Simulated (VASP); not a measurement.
**VASP 6.6.1 run: SrHfO3**

INCAR

```
LWAVE = .FALSE.
NSW = 0
PREC = Accurate
NELM = 89
GGA = PS
ISIF = 2
IBRION = -1
ICHARG = 1
EDIFF = 1E-7
NBANDS = 27
LREAL = .FALSE.
ISMEAR = 0
LCHARG = .FALSE.
LASPH = .TRUE.
SIGMA = 0.01
ENCUT = 520
```

KPOINTS

```
KPOINTS created by Atomic Simulation Environment
0
Gamma
6 6 6
0 0 0
```

POSCAR

```
Sr Hf O
 1.0000000000000000
     4.1180616827296888    0.0000000000000000    0.0000000000000000
     0.0000000000000000    4.1180616827296888    0.0000000000000000
     0.0000000000000000    0.0000000000000000    4.1180616827296888
 Sr  Hf  O
   1   1   3
Cartesian
 -0.0000000000000000  0.0000000000000000  0.0000000000000000
  2.0590308413648448  2.0590308413648448  2.0590308413648448
  2.0590308413648448  2.0590308413648448 -0.0000000000000000
  2.0590308413648448 -0.0000000000000000  2.0590308413648448
  0.0000000000000000  2.0590308413648448  2.0590308413648448
```

The recommended PBE PAW datasets give the neutral cell 38 valence electrons.

Command

```
mpirun -np 1 vasp_std
```

Question: How does this run end, and what does it give?

Answer: It converged. Results: gap between bands v and c on the k mesh 3.66 eV; least direct gap on the k mesh 3.96 eV; pressure -2.8 GPa. Band v is the last that the valence electrons fill when counted band by band, and c is the next.

OSZICAR

```
N       E                     dE             d eps       ncg     rms          rms(c)
DAV:   1     0.206151581392E+03    0.20615E+03   -0.21106E+04  1080   0.138E+03
DAV:   2    -0.398645784811E+02   -0.24602E+03   -0.23958E+03  1315   0.327E+02
DAV:   3    -0.509549944577E+02   -0.11090E+02   -0.11035E+02  1380   0.638E+01
DAV:   4    -0.512786136499E+02   -0.32362E+00   -0.32316E+00  1709   0.866E+00
DAV:   5    -0.512821940010E+02   -0.35804E-02   -0.35802E-02  1358   0.854E-01    0.667E+01
DAV:   6    -0.453270395395E+02    0.59552E+01   -0.28452E+01  1238   0.289E+01    0.555E+01
DAV:   7    -0.451591660963E+02    0.16787E+00   -0.17285E+00  1342   0.816E+00    0.322E+01
DAV:   8    -0.451258274233E+02    0.33339E-01   -0.19582E-01  1374   0.362E+00    0.626E+00
DAV:   9    -0.451156785121E+02    0.10149E-01   -0.61967E-02  1374   0.156E+00    0.225E+00
DAV:  10    -0.451153487848E+02    0.32973E-03   -0.61978E-03  1507   0.469E-01    0.126E-01
DAV:  11    -0.451153428195E+02    0.59653E-05   -0.44396E-04  1398   0.131E-01    0.261E-01
DAV:  12    -0.451153561852E+02   -0.13366E-04   -0.10053E-04  1576   0.700E-02    0.961E-02
DAV:  13    -0.451153583645E+02   -0.21793E-05   -0.14090E-05  1444   0.217E-02    0.201E-02
DAV:  14    -0.451153577700E+02    0.59445E-06   -0.12838E-06  1339   0.840E-03    0.240E-02
DAV:  15    -0.451153573098E+02    0.46024E-06   -0.61251E-07  1391   0.491E-03    0.492E-03
DAV:  16    -0.451153573628E+02   -0.52950E-07   -0.63784E-08   714   0.163E-03
   1 F= -.45115357E+02 E0= -.45115357E+02  d E =-.869731E-38
```

One setting is odd (density file missing or never updated), but here it hardly changes the result.

On sound settings PBEsol gives a gap of 3.66 eV on its mesh and a pressure of -2.8 GPa for the intended cell. This run's energy (σ→0) differs from it by 0 meV an atom.

The VASP run behind this (5 atoms in its input) took 33 s on one MPI rank of Intel Xeon Platinum 8488C. The host was shared with other jobs.
